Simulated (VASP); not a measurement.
Bulk AlP (zinc blende, no vacuum) strained in the (001) plane along one face diagonal of the cubic cell, with the other face diagonal in that plane held fixed, and the normal axis and ions relaxed with PBEsol. Gaps from PBEsol in VASP (PAW), over mesh and path in the folded zone of the four-atom cell.

```json
[
 {"strain (%)": "-1", "gap (eV)": "1.385"},
 {"strain (%)": "+1", "gap (eV)": "1.356"}
]
```

Question: Take the line through the two rows and predict the gap at -2 %.

Answer: The slope is -0.014 eV per cent, which gives 1.371 + (-0.014)(-2) = 1.40 eV. The run gave 1.29 eV, -0.11 eV from the line, so the dependence isn't linear over this range; another valley or band may have taken over.

Runs of the series that failed, ran out of time, didn't relax or are held back are left out.

The compound is AlP in the zinc blende structure.
